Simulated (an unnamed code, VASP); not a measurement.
# ZrSeS in VASP and in the unnamed code

Contents of INCAR:

```
SYSTEM = ZrSeS
ALGO     = Fast           ! electronic algorithm
DIPOL    = 0.5 0.5 0.400
EDIFF    = 1E-6           ! SCF threshold, eV
ENCUT    = 520            ! plane-wave cutoff, eV
GGA      = PE             ! functional
IDIPOL   = 3            
ISIF     = 2              ! what is computed and relaxed
ISMEAR   = 0              ! smearing method
IVDW     = 12             ! dispersion correction
LASPH    = .TRUE.         ! aspherical terms in the spheres
LCHARG   = .FALSE.        ! write CHGCAR
LDIPOL   = .TRUE.       
LREAL    = .FALSE.        ! projectors in reciprocal space
LWAVE    = .FALSE.        ! write WAVECAR
NBANDS   = 33             ! bands
NELM     = 100            ! most SCF steps
PREC     = Accurate       ! precision mode
SIGMA    = 0.05           ! smearing width, eV
```

Contents of KPOINTS:

```
k-points
0
G
  9 9 1
  0 0 0
```

POSCAR

```
ZrSeS
1.0
    3.7015346297      0.0000000000      0.0000000000
   -1.8507673148      3.2056230224      0.0000000000
    0.0000000000      0.0000000000     23.5961113488
Zr S Se
2 2 2
Direct
    0.0000000000      0.0000000000      0.2605226801
    0.3333333333      0.6666666667      0.5398681584
    0.3333333333      0.6666666667      0.3198855762
    0.6666666667      1.3333333333      0.4805052624
    0.6666666667      0.3333333333      0.1907093899
    1.0000000000      1.0000000000      0.6096814486
```

Input for the unnamed code:

```yaml
crystal:
  lattice:
    - [3.7015346297, 0.0, 0.0]
    - [-1.8507673148, 3.2056230224, 0.0]
    - [0.0, 0.0, 23.5961113488]
  atoms:
    - { symbol: Zr, position: [0.0, 0.0, 0.2605226801] }
    - { symbol: S, position: [0.3333333333, 0.6666666667, 0.3198855762] }
    - { symbol: Se, position: [0.6666666667, 0.3333333333, 0.1907093899] }
    - { symbol: Zr, position: [0.3333333333, 0.6666666667, 0.5398681584] }
    - { symbol: S, position: [0.6666666667, 1.3333333333, 0.4805052624] }
    - { symbol: Se, position: [1.0, 1.0, 0.6096814486] }
basis:
  ecutwfc: 420
kpoints:
  mp_grid: { grid: [9, 9, 1] }
hamiltonian:
  xc: pbe
  dispersion: d3bj
scf:
  occupations: { method: gaussian, width: 0.05 }
output:
  forces: true
  eigenvalues: true
efield:
  axis: 3
  dipole_correction: true
  ramp_width: 0.04
```

Alike in both runs: task single point; functional PBE; dispersion D3(BJ); k mesh 9 × 9 × 1; occupations gaussian, width 0.05 eV; no spin polarisation.

|  | VASP | unnamed code |
| --- | --- | --- |
| version | VASP 6.6.1 | unnamed code |
| potentials or method | VASP PAW PBE potentials, release 64 (Zr_sv, S, Se) | scalar-relativistic, plane waves, PAW |
| plane-wave cutoff (eV) | 520 | 420 |
| valence electrons in the cell | 48 | 68 |

|  | VASP | unnamed code | unnamed code less VASP |
| --- | --- | --- | --- |
| gap on the k mesh at the Fermi level (eV) | 0.62 | 0.63 | +0.002 |
| least direct gap on the mesh (eV) | 1.23 | 1.23 | -0.002 |
| rms of the force components (eV/Å) | 0.031 | 0.027 | -0.0039 |

With one functional, cell and mesh, what is left measures potentials, basis and numerics. The two sets of potentials don't hold the same shells in valence.

Run times:

- unnamed code: 4.6 s of wall time on 1 thread of an AMD EPYC 9R45 (Zen 5), started by `dft run input.yaml --threads 1 --pin off --max-ram 3072MiB --backend cpu --events-out ev --progress --plain --runs-dir out`.

Each run was timed once on a shared host, so it is rough. A time includes anything else that the run computed. The unnamed code was a development build. These times show the scale of the cost.
